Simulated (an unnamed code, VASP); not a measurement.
# WS2 (armchair WS2 ribbon N=6 bare edges) in two plane-wave programs, part 2 of 3

One calculation is typed for both programs; each brings its own data sets. How far apart do they land? Of the first pair: The structure shown is the start of the unnamed-code relaxation below; VASP solves that cell, so the two are compared at the walk's first step.

VASP 6.6.1 and the unnamed code.

So far: The starting structure; the unnamed code: relaxation, PBE.

### Step 3. VASP: single point, PBE, start cell, pair 1

Level of this step: PBE, zero-moment start; plane waves and PAW (W, S) (VASP).

The same cell, functional, mesh and smearing now go to VASP, with its own data sets.

Lines of VASP's logs that name or quote its potential files are left out.

The input, INCAR:

```
SYSTEM = WS2
PREC = Accurate
ENCUT = 520
EDIFF = 1E-06
NELM = 200
ISMEAR = -1
SIGMA = 0.05
LREAL = .FALSE.
ALGO = Normal
GGA = PE
NBANDS = 81
ISPIN = 2
MAGMOM = -0 0 0 0 0 -0 0 0 -0 -0 -0 -0 -0 -0 -0 -0 0 0
LASPH = .TRUE.
LMAXMIX = 4
LORBIT = 11
LWAVE = .FALSE.
LCHARG = .FALSE.
ISIF = 2
GGA_COMPAT = .FALSE.
KPAR = 4
```

The input, POSCAR:

```
WS2
1.0
   14.9500000000      0.0000000000      0.0000000000
    0.0000000000     10.1400000000      0.0000000000
    0.0000000000      0.0000000000      5.5079220000
W S
6 12
Direct
    0.2341137124      0.5000000000      0.0000000000
    0.4468227425      0.5000000000      0.0000000000
    0.6595317726      0.5000000000      0.0000000000
    0.3404682274      0.5000000000      0.5000000000
    0.5531772575      0.5000000000      0.5000000000
    0.7658862876      0.5000000000      0.5000000000
    0.2341137124      0.6548323471      0.3333333333
    0.2341137124      0.3451676529      0.3333333333
    0.4468227425      0.6548323471      0.3333333333
    0.4468227425      0.3451676529      0.3333333333
    0.6595317726      0.6548323471      0.3333333333
    0.6595317726      0.3451676529      0.3333333333
    0.3404682274      0.6548323471      0.8333333333
    0.3404682274      0.3451676529      0.8333333333
    0.5531772575      0.6548323471      0.8333333333
    0.5531772575      0.3451676529      0.8333333333
    0.7658862876      0.6548323471      0.8333333333
    0.7658862876      0.3451676529      0.8333333333
```

The input, KPOINTS:

```
Automatic mesh
0
Gamma
1 1 15
0 0 0
```

Potentials, in the order of the species: W and S (PBE family, release 64).

On the command line:

```
$ mpirun -np 4 vasp_std
```

Numbers of over 12 decimals in the logs are rounded to 6 here.

The program printed:

```text
[banner, memory and clock lines left out]
running    4 mpi-ranks, on    1 nodes
 distrk:  each k-point on    1 cores,    4 groups
 distr:  one band on    1 cores,    1 groups

 POSCAR found type information on POSCAR W S
 POSCAR found :  2 types and      18 ions
|                                                                             |
|               ----> ADVICE to this user running VASP <----                  |
|                                                                             |
|     You have a (more or less) 'large supercell' and for larger cells it     |
|     might be more efficient to use real-space projection operators.         |
|     Therefore, try LREAL= Auto in the INCAR file.                           |
|     Mind: For very accurate calculation, you might also keep the            |
|     reciprocal projection scheme (i.e. LREAL=.FALSE.).                      |
|                                                                             |

 LDA part: xc-table for (Slater+PW92), standard interpolation
 POSCAR, INCAR and KPOINTS ok, starting setup
 FFT: planning ... GRIDC
 FFT: planning ... GRID_SOFT
 FFT: planning ... GRID
 WAVECAR not read
 entering main loop
       N       E                     dE             d eps       ncg     rms          rms(c)
DAV:   1     0.711896946500E+03    0.71190E+03   -0.39230E+04  2600   0.105E+03
DAV:   2    -0.391094042282E+02   -0.75101E+03   -0.70827E+03  3751   0.214E+02
DAV:   3    -0.142481596873E+03   -0.10337E+03   -0.10186E+03  3224   0.833E+01
DAV:   4    -0.145779665620E+03   -0.32981E+01   -0.32719E+01  3512   0.167E+01
DAV:   5    -0.145870290077E+03   -0.90624E-01   -0.90367E-01  3616   0.268E+00    0.614E+01
DAV:   6    -0.136164216554E+03    0.97061E+01   -0.39750E+01  3672   0.184E+01    0.293E+01
DAV:   7    -0.141079335311E+03   -0.49151E+01   -0.45638E+01  3937   0.273E+01    0.218E+01
DAV:   8    -0.133268674642E+03    0.78107E+01   -0.76635E+00  3525   0.129E+01    0.988E+00
DAV:   9    -0.132669532379E+03    0.59914E+00   -0.16656E+00  3133   0.524E+00    0.277E+00
DAV:  10    -0.132665770681E+03    0.37617E-02   -0.34353E-01  3200   0.180E+00    0.173E+00
DAV:  11    -0.132659175524E+03    0.65952E-02   -0.26749E-02  3399   0.569E-01    0.121E+00
DAV:  12    -0.132661340395E+03   -0.21649E-02   -0.11215E-02  3150   0.361E-01    0.774E-01
DAV:  13    -0.132659317113E+03    0.20233E-02   -0.90557E-03  3296   0.354E-01    0.312E-01
DAV:  14    -0.132659305077E+03    0.12036E-04   -0.32412E-03  3456   0.198E-01    0.157E-01
[...]
DAV:  19    -0.132660069575E+03   -0.67193E-04   -0.10558E-05  3272   0.892E-03    0.225E-02
DAV:  20    -0.132660116456E+03   -0.46880E-04   -0.62936E-06  2973   0.772E-03    0.150E-02
DAV:  21    -0.132660141299E+03   -0.24843E-04   -0.38428E-06  2872   0.596E-03    0.934E-03
DAV:  22    -0.132660158577E+03   -0.17278E-04   -0.13440E-06  2485   0.305E-03    0.635E-03
DAV:  23    -0.132660168501E+03   -0.99237E-05   -0.89540E-07  2288   0.186E-03    0.413E-03
DAV:  24    -0.132660172968E+03   -0.44673E-05   -0.42417E-07  2256   0.130E-03    0.359E-03
DAV:  25    -0.132660174350E+03   -0.13819E-05   -0.24963E-07  2232   0.102E-03    0.254E-03
DAV:  26    -0.132660174502E+03   -0.15240E-06   -0.10723E-07  1936   0.751E-04
   1 F= -.13266017E+03 E0= -.13264416E+03  d E =-.320236E-01  mag=     0.0000
```

Hardware: 4 MPI ranks of Intel Xeon 6975P-C (Granite Rapids), shared host.

Parts of OUTCAR (step 3):

```text
ion  position               nearest neighbor table
   1  0.234  0.500  0.000-  13 2.42  14 2.42   7 2.42   8 2.42   2 3.18   4 3.18   4 3.18
   2  0.447  0.500  0.000-  15 2.42  16 2.42  13 2.42  14 2.42   9 2.42  10 2.42   1 3.18   3 3.18
                             5 3.18   5 3.18   4 3.18   4 3.18
   3  0.660  0.500  0.000-  17 2.42  18 2.42  15 2.42  16 2.42  11 2.42  12 2.42   2 3.18   6 3.18
                             6 3.18   5 3.18   5 3.18
   4  0.340  0.500  0.500-   7 2.42   8 2.42   9 2.42  10 2.42  13 2.42  14 2.42   5 3.18   1 3.18
                             1 3.18   2 3.18   2 3.18
   5  0.553  0.500  0.500-   9 2.42  10 2.42  11 2.42  12 2.42  15 2.42  16 2.42   6 3.18   4 3.18
                             2 3.18   2 3.18   3 3.18   3 3.18
   6  0.766  0.500  0.500-  11 2.42  12 2.42  17 2.42  18 2.42   5 3.18   3 3.18   3 3.18
   7  0.234  0.655  0.333-   4 2.42   1 2.42
   8  0.234  0.345  0.333-   4 2.42   1 2.42
   9  0.447  0.655  0.333-   5 2.42   4 2.42   2 2.42
  10  0.447  0.345  0.333-   5 2.42   4 2.42   2 2.42
  11  0.660  0.655  0.333-   6 2.42   5 2.42   3 2.42
  12  0.660  0.345  0.333-   6 2.42   5 2.42   3 2.42
  13  0.340  0.655  0.833-   1 2.42   2 2.42   4 2.42
  14  0.340  0.345  0.833-   1 2.42   2 2.42   4 2.42
  15  0.553  0.655  0.833-   2 2.42   3 2.42   5 2.42
  16  0.553  0.345  0.833-   2 2.42   3 2.42   5 2.42
  17  0.766  0.655  0.833-   3 2.42   6 2.42
  18  0.766  0.345  0.833-   3 2.42   6 2.42

  LATTYP: Found a simple orthorhombic cell.
 ALAT       =     5.5079220000
 B/A-ratio  =     1.8409846763
 C/A-ratio  =     2.7142722791

 Subroutine GETGRP returns: Found  4 space group operations
 (whereof  2 operations were pure point group operations)

The static configuration has the point symmetry C_1h.
 The point group associated with its full space group is C_2v.

 Found      8 irreducible k-points:

   k-points           NKPTS =      8   k-points in BZ     NKDIM =      8   number of bands    NBANDS=     81

   dimension x,y,z NGX =   112 NGY =   80 NGZ =   42
   dimension x,y,z NGXF=   224 NGYF=  160 NGZF=   84

   ENCUT  =  520.0 eV  38.22 Ry    6.18 a.u.  27.80 18.85 10.24*2*pi/ulx,y,z

   NELECT =     108.0000    total number of electrons

 k-points in reciprocal lattice and weights: Automatic mesh
   0.00000000  0.00000000  0.00000000       0.067
   0.00000000  0.00000000  0.06666667       0.133
   0.00000000  0.00000000  0.13333333       0.133
   0.00000000  0.00000000  0.20000000       0.133
   0.00000000  0.00000000  0.26666667       0.133
   0.00000000  0.00000000  0.33333333       0.133
   0.00000000  0.00000000  0.40000000       0.133
   0.00000000  0.00000000  0.46666667       0.133

 average (electrostatic) potential at core
       1 -47.2301       2 -47.0306       3 -46.8688       4 -46.8688       5 -47.0306
       6 -47.2301       7 -91.8840       8 -91.8840       9 -92.6467      10 -92.6467
      11 -92.7713      12 -92.7713      13 -92.7713      14 -92.7713      15 -92.6467
      16 -92.6467      17 -91.8840      18 -91.8840

 E-fermi :  -0.6567

 spin component 1
 k-point     1 :       0.0000    0.0000    0.0000
  band No.  band energies     occupation
    ...
     50      -1.5653      1.00000
     51      -1.3339      1.00000
     52      -1.2523      0.99999
     53      -0.8630      0.98411
     54      -0.7482      0.86173
     55      -0.5059      0.04668
     56      -0.5027      0.04392
     57      -0.2010      0.00011
     58      -0.1449      0.00004
     59       0.1200      0.00000
    ...

 k-point     2 :       0.0000    0.0000    0.0667
  band No.  band energies     occupation
    ...
     50      -1.5639      1.00000
     51      -1.3348      1.00000
     52      -1.2454      0.99999
     53      -0.8675      0.98546
     54      -0.7441      0.85179
     55      -0.5341      0.07930
     56      -0.5084      0.04898
     57      -0.2172      0.00015
     58      -0.1499      0.00004
     59       0.1631      0.00000
    ...

 k-point     3 :       0.0000    0.0000    0.1333
  band No.  band energies     occupation
    ...
     50      -1.5847      1.00000
     51      -1.3368      1.00000
     52      -1.2272      0.99999
     53      -0.9023      0.99269
     54      -0.7895      0.93438
     55      -0.5341      0.07933
     56      -0.4898      0.03427
     57      -0.2563      0.00033
     58      -0.1622      0.00005
     59       0.2509      0.00000
    ...

 k-point     4 :       0.0000    0.0000    0.2000
  band No.  band energies     occupation
    ...
     50      -1.6441      1.00000
     51      -1.3398      1.00000
     52      -1.2073      0.99998
     53      -0.9698      0.99810
     54      -0.9019      0.99263
     55      -0.4575      0.01827
     56      -0.4220      0.00907
     57      -0.2966      0.00074
     58      -0.1752      0.00007
     59       0.3254      0.00000
    ...

 k-point     5 :       0.0000    0.0000    0.2667
  band No.  band energies     occupation
    ...
     50      -1.7372      1.00000
     51      -1.3437      1.00000
     52      -1.2007      0.99998
     53      -1.0356      0.99949
     54      -1.0159      0.99924
     55      -0.3574      0.00251
     56      -0.3337      0.00156
     57      -0.3159      0.00110
     58      -0.1832      0.00008
     59       0.3608      0.00000
    ...

 k-point     6 :       0.0000    0.0000    0.3333
  band No.  band energies     occupation
    ...
     50      -1.7994      1.00000
     51      -1.3448      1.00000
     52      -1.2161      0.99999
     53      -1.0980      0.99985
     54      -1.0820      0.99980
     55      -0.3054      0.00089
     56      -0.2627      0.00038
     57      -0.2527      0.00031
     58      -0.1873      0.00008
     59       0.3577      0.00000
    ...

  Total       -4.1870124     -5.4493409    -14.9822404      0.0000000      0.0000000      0.0000000
  in kB       -8.0342973    -10.4565310    -28.7488459      0.0000000      0.0000000      0.0000000
  external PRESSURE =     -15.7465581 kB  Pullay stress =       0.0000000 kB

  energy-cutoff  :      520.00
  volume of cell :      834.96
      direct lattice vectors                 reciprocal lattice vectors
    14.950000000  0.000000000  0.000000000     0.066889632  0.000000000  0.000000000
     0.000000000 10.140000000  0.000000000     0.000000000  0.098619329  0.000000000
     0.000000000  0.000000000  5.507922000     0.000000000  0.000000000  0.181556674

 POSITION                                       TOTAL-FORCE (eV/Angst)
 -----------------------------------------------------------------------------------
      3.50000      5.07000      0.00000         2.424722     -0.000000      1.963451
      6.68000      5.07000      0.00000         0.066076     -0.000000     -0.261386
      9.86000      5.07000      0.00000         0.354846     -0.000000      0.669638
      5.09000      5.07000      2.75396        -0.354846     -0.000000      0.669638
      8.27000      5.07000      2.75396        -0.066076     -0.000000     -0.261386
     11.45000      5.07000      2.75396        -2.424722     -0.000000      1.963451
      3.50000      6.64000      1.83597        -0.543838     -0.692371     -1.072451
      3.50000      3.50000      1.83597        -0.543838      0.692371     -1.072451
      6.68000      6.64000      1.83597         0.089302      0.020965      0.036042
      6.68000      3.50000      1.83597         0.089302     -0.020965      0.036042
      9.86000      6.64000      1.83597         0.569805     -0.207291     -0.149442
      9.86000      3.50000      1.83597         0.569805      0.207291     -0.149442
      5.09000      6.64000      4.58993        -0.569805     -0.207291     -0.149442
      5.09000      3.50000      4.58993        -0.569805      0.207291     -0.149442
      8.27000      6.64000      4.58993        -0.089302      0.020965      0.036042
      8.27000      3.50000      4.58993        -0.089302     -0.020965      0.036042
     11.45000      6.64000      4.58993         0.543838     -0.692371     -1.072451
     11.45000      3.50000      4.58993         0.543838      0.692371     -1.072451
 -----------------------------------------------------------------------------------
    total drift:                               -0.000000     -0.000000     -0.000954

  FREE ENERGIE OF THE ION-ELECTRON SYSTEM (eV)
  ---------------------------------------------------
  free  energy   TOTEN  =      -132.6601745023 eV

  energy  without entropy=     -132.6281509021  energy(sigma->0) =     -132.64416270

 total charge
# of ion       s       p       d       tot
------------------------------------------
    1        0.524   0.438   4.038   5.000
    2        0.560   0.698   4.215   5.472
    3        0.566   0.691   4.181   5.438
    4        0.566   0.691   4.181   5.438
    5        0.560   0.698   4.215   5.472
    6        0.524   0.438   4.038   5.000
    7        1.356   2.322   0.000   3.677
    8        1.356   2.322   0.000   3.677
    9        1.361   2.353   0.000   3.714
   10        1.361   2.353   0.000   3.714
   11        1.361   2.339   0.000   3.699
   12        1.361   2.339   0.000   3.699
   13        1.361   2.339   0.000   3.699
   14        1.361   2.339   0.000   3.699
   15        1.361   2.353   0.000   3.714
   16        1.361   2.353   0.000   3.714
   17        1.356   2.322   0.000   3.677
   18        1.356   2.322   0.000   3.677
--------------------------------------------------
tot         19.609  31.708  24.868  76.185

 magnetization (x)
# of ion       s       p       d       tot
------------------------------------------
    1        0.000   0.000   0.000   0.000
    2       -0.000  -0.000  -0.000  -0.000
    3       -0.000  -0.000  -0.000  -0.000
    4       -0.000  -0.000  -0.000  -0.000
    5       -0.000  -0.000  -0.000  -0.000
    6        0.000   0.000   0.000   0.000
    7       -0.000  -0.000   0.000  -0.000
    8       -0.000  -0.000   0.000  -0.000
    9       -0.000  -0.000   0.000  -0.000
   10       -0.000  -0.000   0.000  -0.000
   11       -0.000  -0.000   0.000  -0.000
   12       -0.000  -0.000   0.000  -0.000
   13       -0.000  -0.000   0.000  -0.000
   14       -0.000  -0.000   0.000  -0.000
   15       -0.000  -0.000   0.000  -0.000
   16       -0.000  -0.000   0.000  -0.000
   17       -0.000  -0.000   0.000  -0.000
   18       -0.000  -0.000   0.000  -0.000
--------------------------------------------------
tot          0.000  -0.000   0.000   0.000

[... 4 further parts left out ...]
```

This run allows spin, but its moments start at zero, where symmetry between the spins tends to hold them, although W can carry a moment. The data set W keeps the semicore shell frozen, which is cheaper and a little less accurate.

### Step 4. Comparison

Known differences besides the potentials themselves: the data sets hold 156 valence electrons in the unnamed code (on its default PAW (the set named soft_2) files) and 108 in VASP; the cutoff is 420 eV in the unnamed code and 520 eV in VASP. Total energies have different zeros and are not compared.

Forces on 10 of the 18 atoms, those with the largest forces and the largest differences (eV/Å; atoms numbered as in POSCAR):

| atom | unnamed code x, y, z | VASP x, y, z |
| --- | --- | --- |
| W1 | 2.361, 0.000, 1.949 | 2.425, 0.000, 1.963 |
| W3 | 0.392, 0.000, 0.664 | 0.355, 0.000, 0.670 |
| W6 | -2.361, 0.000, 1.949 | -2.425, 0.000, 1.963 |
| S7 | -0.570, -0.641, -1.056 | -0.544, -0.692, -1.072 |
| S8 | -0.570, 0.641, -1.056 | -0.544, 0.692, -1.072 |
| S11 | 0.566, -0.142, -0.156 | 0.570, -0.207, -0.149 |
| S13 | -0.566, -0.142, -0.156 | -0.570, -0.207, -0.149 |
| S14 | -0.566, 0.142, -0.156 | -0.570, 0.207, -0.149 |
| S17 | 0.570, -0.641, -1.056 | 0.544, -0.692, -1.072 |
| S18 | 0.570, 0.641, -1.056 | 0.544, 0.692, -1.072 |

The forces differ by 33 meV/Å r.m.s., which is 4.4 % of the r.m.s. force of 0.746 eV/Å (both taken over all components). Moments aren't recorded for both runs of this pair, so they may hold unlike magnetic states.

### Step 5. Further runs

Further runs change the set-up of one program: the unnamed code's method, potentials or start, or VASP's data sets, cutoff or form of LDA. The table gives that difference for each run.

| run | r.m.s. force difference (meV/Å) |
| --- | --- |
| as above | 33 |
| VASP with the data sets W_sv and S and a cutoff of 400 eV | 3.0 |

### Step 6. The unnamed code: relaxation, PBE

This run makes the geometry at which the two programs are then compared. The cell compared in this pair holds 827.02 Å³, against 834.96 Å³ for the pair before.

The structure compared here is the end of the unnamed-code relaxation.

This is the run of step 2 again, met here at its other cell.

[end of part 2 of 3]

[Lines on the potential files, build, host, timing and source positions are cut from VASP's logs without a mark.]

[Logs are printed without paths, hosts, clocks, repeated set-up lines and the standing remarks that a program may print on its own settings, such as how far it seeks lower states.]

[Hosts, paths, dates, database ids (printed as entryN), source tags and the programs' standing remarks are cut or masked in the printed files.]

[VASP runs that did not converge can be left out without a line of their own.]
